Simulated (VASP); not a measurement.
Input:

```
TiSe2
1.0
    1.77319    -3.07126     0.00000
    1.77319     3.07126     0.00000
    0.00000     0.00000     6.23834
Ti Se
1 2
Cartesian
  0.00000   0.00000   0.00000
  1.77319   1.02376   1.52155
  1.77319  -1.02376   4.71679
```

These are SCAN meta-GGA, VASP's PBE PAW potentials (set 64) (plane waves; VASP 6.6.1) values and carry that method's errors. Numerical set-up: 520 eV cut-off, 11×11×6 Γ-centred mesh, tetrahedra with Blöchl corrections, potentials Ti_sv Se.

The cores are frozen, which limits the accuracy of field gradients.

**Question.** Give the principal components of the electric field gradient (V/Å²) and the asymmetry η at each nucleus.

**Answer.** 
```
atom   Vxx   Vyy    Vzz     η
----  ----  ----  -----  ----
Ti1   10.1  10.1  -20.2  0.00
Se2   17.0  17.0  -33.9  0.00
Se3   17.0  17.0  -33.9  0.00
```

The compound is TiSe2 in the 1T layered structure. It was relaxed first.
